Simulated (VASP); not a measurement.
Output of a VASP run:

### OSZICAR
```
       N       E                     dE             d eps       ncg     rms          rms(c)
DAV:   1     0.153993529356E+03    0.15399E+03   -0.11118E+04   320   0.128E+03
DAV:   2     0.216952731835E+01   -0.15182E+03   -0.15050E+03   368   0.335E+02
DAV:   3    -0.995489066069E+01   -0.12124E+02   -0.12107E+02   576   0.725E+01
DAV:   4    -0.102952739988E+02   -0.34038E+00   -0.34032E+00   448   0.113E+01
DAV:   5    -0.103070450374E+02   -0.11771E-01   -0.11771E-01   528   0.140E+00    0.525E+00
DAV:   6    -0.890187143751E+01    0.14052E+01   -0.41105E+00   376   0.864E+00    0.450E+00
DAV:   7    -0.882724919975E+01    0.74622E-01   -0.12395E+00   392   0.413E+00    0.378E+00
DAV:   8    -0.885464690159E+01   -0.27398E-01   -0.20554E-01   368   0.203E+00    0.567E-01
DAV:   9    -0.886063395943E+01   -0.59871E-02   -0.54277E-02   440   0.101E+00    0.489E-01
DAV:  10    -0.886934920428E+01   -0.87152E-02   -0.12319E-02   352   0.532E-01    0.242E-01
DAV:  11    -0.887095950258E+01   -0.16103E-02   -0.42312E-03   392   0.275E-01    0.568E-02
DAV:  12    -0.887157758923E+01   -0.61809E-03   -0.30232E-03   360   0.206E-01    0.110E-01
DAV:  13    -0.887152682048E+01    0.50769E-04   -0.62329E-04   456   0.818E-02    0.148E-02
DAV:  14    -0.887153179072E+01   -0.49702E-05   -0.11157E-05   376   0.196E-02    0.485E-03
DAV:  15    -0.887153337650E+01   -0.15858E-05   -0.34371E-06   376   0.892E-03    0.329E-03
DAV:  16    -0.887153351641E+01   -0.13991E-06   -0.57274E-07   360   0.304E-03    0.191E-03
DAV:  17    -0.887153355386E+01   -0.37453E-07   -0.46535E-08   352   0.109E-03
   1 F= -.88715336E+01 E0= -.88715336E+01  d E =-.332930E-12
```

File OUTCAR:
```
------------------------ aborting loop because EDIFF is reached ----------------------------------------
  FORCE on cell =-STRESS in cart. coord.  units (eV):
  Direction    XX          YY          ZZ          XY          YZ          ZX
  --------------------------------------------------------------------------------------
  Total        0.7602765      0.7602765      0.7602765      0.0000000     -0.0000000      0.0000000
  in kB       11.8485406     11.8485406     11.8485406      0.0000000     -0.0000000      0.0000000
  external PRESSURE =      11.8485406 kB  Pullay stress =       0.0000000 kB
  volume of cell :      102.81
      direct lattice vectors                 reciprocal lattice vectors
     0.000000000  3.718168753  3.718168753    -0.134474800  0.134474800  0.134474800
     3.718168753  0.000000000  3.718168753     0.134474800 -0.134474800  0.134474800
     3.718168753  3.718168753  0.000000000     0.134474800  0.134474800 -0.134474800
  FREE ENERGIE OF THE ION-ELECTRON SYSTEM (eV)
  ---------------------------------------------------
  free  energy   TOTEN  =        -8.8715335539 eV

  energy  without entropy=       -8.8715335539  energy(sigma->0) =       -8.87153355
```
(Selected blocks of OUTCAR.)

**POSCAR**
```
K2S
1
    0.0000000000     3.7181687534     3.7181687534
    3.7181687534     0.0000000000     3.7181687534
    3.7181687534     3.7181687534     0.0000000000
K S
2 1
Direct
  0.2500000000   0.2500000000   0.2500000000
  0.7500000000   0.7500000000   0.7500000000
  0.0000000000   0.0000000000   0.0000000000
```

### Question
Write an INCAR and KPOINTS that could have produced this output.

### Answer
One answer among several that fit: the input of the run itself, revPBE GGA, plane waves, VASP's PBE PAW potentials (set 64).

**INCAR**
```
SYSTEM = K2S
PREC = Accurate; ENCUT = 520; LREAL = .FALSE.
LASPH = .TRUE.
EDIFF = 1E-7; NELM = 100; ALGO = Normal
ISMEAR = 0; SIGMA = 0.05
GGA = RE
ISIF = 2
LWAVE = .FALSE.; LCHARG = .FALSE.
```

### KPOINTS
```
Automatic
0
gamma
  5 5 5
0 0 0
```

POTCAR, in this order: K_sv S (PBE.64 set). Program: vasp_std.

The compound is K2S in the antifluorite structure. This cell is one point of a volume scan, at 0.94 of the reference volume.
